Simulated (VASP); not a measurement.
# Na3TeBr (Pm-3m) in VASP: notebook, part 2 of 2

VASP 6.6.1. The steps go on from the part before.

## Step 3: Single point, PBEsol

This run uses another cell than the first one, of 38.16 Å³/atom.

Input file INCAR:

```
SYSTEM = Na3TeBr
ALGO = Normal
EDIFF = 1E-6
ENCUT = 500
GGA = PS
GGA_COMPAT = .FALSE.
ISIF = 2
ISMEAR = 0
LASPH = .TRUE.
LCHARG = .TRUE.
LELF = .TRUE.
LREAL = .FALSE.
LVHAR = .TRUE.
LWAVE = .FALSE.
NBANDS = 25
NELM = 120
PREC = Accurate
SIGMA = 0.02
```

Input file KPOINTS:

```
k-points
0
G
  3 3 3
  0 0 0
```

Input file POSCAR:

```
Na3TeBr
1.0
    5.7567560468      0.0000000000      0.0000000000
    0.0000000000      5.7567560468      0.0000000000
    0.0000000000      0.0000000000      5.7567560468
Br Te Na
1 1 3
Direct
    0.0000000000      0.0000000000      0.0000000000
    0.5000000000      0.5000000000      0.5000000000
    0.5000000000      0.5000000000      0.0000000000
    0.0000000000      0.5000000000      0.5000000000
    0.5000000000      0.0000000000      0.5000000000
```

Potentials or basis: VASP PAW PBE potentials, release 64 (Br, Te, Na_pv).

Run with:

```console
> cat potpaw_PBE.64/Br/POTCAR potpaw_PBE.64/Te/POTCAR potpaw_PBE.64/Na_pv/POTCAR > POTCAR
> mpirun -np 1 vasp_std > vasp.out
```

OUTCAR:

```text
SYSTEM = Na3TeBr
   EDIFF = 1E-6
   ENCUT = 500
   GGA = PS
   ISIF = 2
   ISMEAR = 0
   LASPH = .TRUE.
   LREAL = .FALSE.
   NELM = 120
   PREC = Accurate

 ion  position               nearest neighbor table
   1  0.000  0.000  0.000-
   2  0.500  0.500  0.500-   3 2.88   4 2.88   5 2.88   3 2.88   5 2.88   4 2.88
   3  0.500  0.500  0.000-   2 2.88   2 2.88
   4  0.000  0.500  0.500-   2 2.88   2 2.88
   5  0.500  0.000  0.500-   2 2.88   2 2.88

  LATTYP: Found a simple cubic cell.
 ALAT       =     5.7567560468

  Lattice vectors:

 A1 = (   5.7567560468,   0.0000000000,   0.0000000000)
 A2 = (   0.0000000000,   5.7567560468,   0.0000000000)
 A3 = (   0.0000000000,   0.0000000000,   5.7567560468)

Analysis of symmetry for initial positions (statically):
=====================================================================
 Subroutine PRICEL returns:
 Original cell was already a primitive cell.

 Routine SETGRP: Setting up the symmetry group for a
 simple cubic supercell.

 Subroutine GETGRP returns: Found 48 space group operations
 (whereof 48 operations were pure point group operations)
 out of a pool of 48 trial point group operations.

The static configuration has the point symmetry O_h .

Analysis of symmetry for dynamics (positions and initial velocities):
=====================================================================
 Subroutine PRICEL returns:
 Original cell was already a primitive cell.

 Routine SETGRP: Setting up the symmetry group for a
 simple cubic supercell.

 Subroutine GETGRP returns: Found 48 space group operations
 (whereof 48 operations were pure point group operations)
 out of a pool of 48 trial point group operations.

The dynamic configuration has the point symmetry O_h .

 Subroutine INISYM returns: Found 48 space group operations
 (whereof 48 operations are pure point group operations),
 and found     1 'primitive' translations

----------------------------------------------------------------------------------------

                                     Primitive cell

  volume of cell :     190.7803

  direct lattice vectors                    reciprocal lattice vectors
     5.756756047  0.000000000  0.000000000     0.173708942  0.000000000  0.000000000
     0.000000000  5.756756047  0.000000000     0.000000000  0.173708942  0.000000000
     0.000000000  0.000000000  5.756756047     0.000000000  0.000000000  0.173708942

  length of vectors
     5.756756047  5.756756047  5.756756047     0.173708942  0.173708942  0.173708942

  position of ions in fractional coordinates (direct lattice)
     0.000000000  0.000000000  0.000000000
     0.500000000  0.500000000  0.500000000
     0.500000000  0.500000000  0.000000000
     0.000000000  0.500000000  0.500000000
     0.500000000  0.000000000  0.500000000

  ion indices of the primitive-cell ions
   primitive index   ion index
                 1           1
                 2           2
                 3           3
                 4           4
                 5           5

----------------------------------------------------------------------------------------

 KPOINTS: k-points

Automatic generation of k-mesh.
 Grid dimensions read from file:
 generate k-points for:    3    3    3

 Generating k-lattice:

  Cartesian coordinates                     Fractional coordinates (reciprocal lattice)
     0.057902981  0.000000000  0.000000000     0.333333333  0.000000000  0.000000000
     0.000000000  0.057902981  0.000000000     0.000000000  0.333333333  0.000000000
     0.000000000  0.000000000  0.057902981     0.000000000  0.000000000  0.333333333

  Length of vectors
     0.057902981  0.057902981  0.057902981

  Shift w.r.t. Gamma in fractional coordinates (k-lattice)
     0.000000000  0.000000000  0.000000000

 Subroutine IBZKPT returns following result:
 ===========================================

 Found      4 irreducible k-points:

 Following reciprocal coordinates:
            Coordinates               Weight
  0.000000  0.000000  0.000000      1.000000
  0.333333  0.000000  0.000000      6.000000
  0.333333  0.333333  0.000000     12.000000
  0.333333  0.333333  0.333333      8.000000
   k-points           NKPTS =      4   k-points in BZ     NKDIM =      4   number of bands    NBANDS=     25
   number of dos      NEDOS =    301   number of ions     NIONS =      5
   total plane-waves  NPLWV =  74088
   dimension x,y,z NGX =    42 NGY =   42 NGZ =   42
   dimension x,y,z NGXF=    84 NGYF=   84 NGZF=   84
   ions per type =               1   1   3
   NGX,Y,Z   is equivalent  to a cutoff of  12.13, 12.13, 12.13 a.u.
   NGXF,Y,Z  is equivalent  to a cutoff of  24.26, 24.26, 24.26 a.u.
 SYSTEM =  Na3TeBr
   PREC   = accura    normal or accurate (medium, high low for compatibility)
   ISTART =      0    job   : 0-new  1-cont  2-samecut
   ICHARG =      2    charge: 1-file 2-atom 10-const
   ISPIN  =      1    spin polarized calculation?
   LNONCOLLINEAR =      F non collinear calculations
   LSORBIT =      F    spin-orbit coupling
   LASPH  =      T    aspherical Exc in radial PAW
   ENCUT  =  500.0 eV  36.75 Ry    6.06 a.u.  10.50 10.50 10.50*2*pi/ulx,y,z
   NELM   =    120;   NELMIN=  2; NELMDL= -5     # of ELM steps
   EDIFF  = 0.1E-05   stopping-criterion for ELM
   LREAL  =      F    real-space projection
   EDIFFG = 0.1E-04   stopping-criterion for IOM
   NSW    =      0    number of steps for IOM
   IBRION =     -1    ionic relax: 0-MD 1-quasi-New 2-CG
   NFREE  =      0    steps in history (QN), initial steepest desc. (CG)
   ISIF   =      2    stress and relaxation
   ISYM   =      2    0-nonsym 1-usesym 2-fastsym
   POTIM  = 0.5000    time-step for ionic-motion
   TEBEG  =    0.0;   TEEND  =   0.0 temperature during run
   PSTRESS=    0.0 pullay stress
   NELECT =      34.0000    total number of electrons
   NUPDOWN=      -1.0000    fix difference up-down
   EMIN   =  10.00;   EMAX   =-10.00  energy-range for DOS
   EFERMI =   0.00;   METHOD = LEGACY
   ISMEAR =     0;   SIGMA  =   0.02  broadening in eV -4-tet -1-fermi 0-gaus
   EFERMI_NEDOS =   21; number of points for ismear=-14 and -15
   IALGO  =     38    algorithm
   IMIX   =      4    mixing-type and parameters
     AMIX     =   0.40;   BMIX     =  1.00
     AMIX_MAG =   1.60;   BMIX_MAG =  1.00
  volume/ion in A,a.u.               =      38.16       257.49
  Fermi-wavevector in a.u.,A,eV,Ry     =   0.921276  1.740960 11.547949  0.848750
  Thomas-Fermi vector in A             =   2.046675
   LORBIT       =      0    0 simple, 1 ext, 2 COOP (PROOUT), +10 PAW based schemes
   GGA     = PS    functional components
   LHFCALC =     F    Hartree Fock is set to
   AEXX    =    0.0000 exact exchange contribution
   IVDW    =     0    specifies the selected vdW correction
   LEPSILON=     F    determine dielectric tensor
   LRPA    =     F    only Hartree local field effects (RPA)
 non-spin polarized calculation
 Gauss-broadening in eV      SIGMA  =   0.02
  energy-cutoff  :      500.00
  volume of cell :      190.78
 maximum number of plane-waves:      4945
 NGX is ok and might be reduce to    42
   NGX = 21   NGY = 21   NGZ = 21

 number of electron      34.0000025 magnetization

 Free energy of the ion-electron system (eV)
  ---------------------------------------------------
  ext. energy  EPLUGINS =         0.00000000
  ---------------------------------------------------
  free energy    TOTEN  =       -14.11492776 eV

  energy without entropy =      -14.11492776  energy(sigma->0) =      -14.11492776

 E-fermi :  -0.8506     XC(G=0):  -6.6898

 val. band max:       -1.0066699575   @ k =   0.0000   0.0000   0.0000
 cond. band min:       1.3708114650   @ k =   0.0000   0.0000   0.0000
 fundamental gap:      2.3774814225
 Fermi energy:        -0.8505854071

 k-point     1 :       0.0000    0.0000    0.0000
  band No.  band energies     occupation
      1     -23.7176      2.00000
      2     -23.7176      2.00000
      3     -23.7176      2.00000
      4     -23.7155      2.00000
      5     -23.7155      2.00000
      6     -23.7155      2.00000
[... 17 lines left out ...]
     24       7.0966      0.00000
     25       7.0966      0.00000
[... 61 lines left out ...]
      3     -23.7190      2.00000
      4     -23.7133      2.00000
      5     -23.7133      2.00000
      6     -23.7130      2.00000
[... 17 lines left out ...]
     24       7.3903      0.00000
     25       7.6830      0.00000

------------------------ aborting loop because EDIFF is reached ----------------------------------------

  FORCE on cell =-STRESS in cart. coord.  units (eV):
  Direction    XX          YY          ZZ          XY          YZ          ZX
  --------------------------------------------------------------------------------------
  -------------------------------------------------------------------------------------
  Total        0.0404249      0.0404249      0.0404249      0.0000000      0.0000000     -0.0000000
  in kB        0.3394889      0.3394889      0.3394889      0.0000000      0.0000000     -0.0000000
  external PRESSURE =       0.3394889 kB  Pullay stress =       0.0000000 kB

 VOLUME and BASIS-vectors are now :
 -----------------------------------------------------------------------------
  energy-cutoff  :      500.00
  volume of cell :      190.78
      direct lattice vectors                 reciprocal lattice vectors
     5.756756047  0.000000000  0.000000000     0.173708942  0.000000000  0.000000000
     0.000000000  5.756756047  0.000000000     0.000000000  0.173708942  0.000000000
     0.000000000  0.000000000  5.756756047     0.000000000  0.000000000  0.173708942

 POSITION                                       TOTAL-FORCE (eV/Angst)
 -----------------------------------------------------------------------------------
      0.00000      0.00000      0.00000         0.000000      0.000000      0.000000
      2.87838      2.87838      2.87838         0.000000      0.000000      0.000000
      2.87838      2.87838      0.00000         0.000000      0.000000      0.000000
      0.00000      2.87838      2.87838         0.000000      0.000000      0.000000
      2.87838      0.00000      2.87838         0.000000      0.000000      0.000000
 -----------------------------------------------------------------------------------
    total drift:                                0.000000     -0.000000     -0.000000

  FREE ENERGIE OF THE ION-ELECTRON SYSTEM (eV)
  ---------------------------------------------------
  free  energy   TOTEN  =       -14.1149277569 eV

  energy  without entropy=      -14.1149277569  energy(sigma->0) =      -14.11492776
```

It took 43 s on 1 thread of Intel Xeon 8259CL, shared host; peak memory 0.25 GiB.

What came out:

```
Free energy            : -14.1149 eV
Pressure               : 0.0 GPa
Band gap on the k mesh : 2.38 eV
```

Levels at points of the mesh, in eV from the valence-band top:
| k point | band 15 | band 16 | band 17 | band 18 | band 19 | band 20 |
| --- | --- | --- | --- | --- | --- | --- |
| (0.00, 0.00, 0.00) | 0.00 | 0.00 | 0.00 | 2.38 | 4.50 | 4.50 |

Caveat: the PAW data sets were made with another functional, which shifts forces and pressure a little; spin-orbit coupling is left out, which moves the levels of the heavy elements.
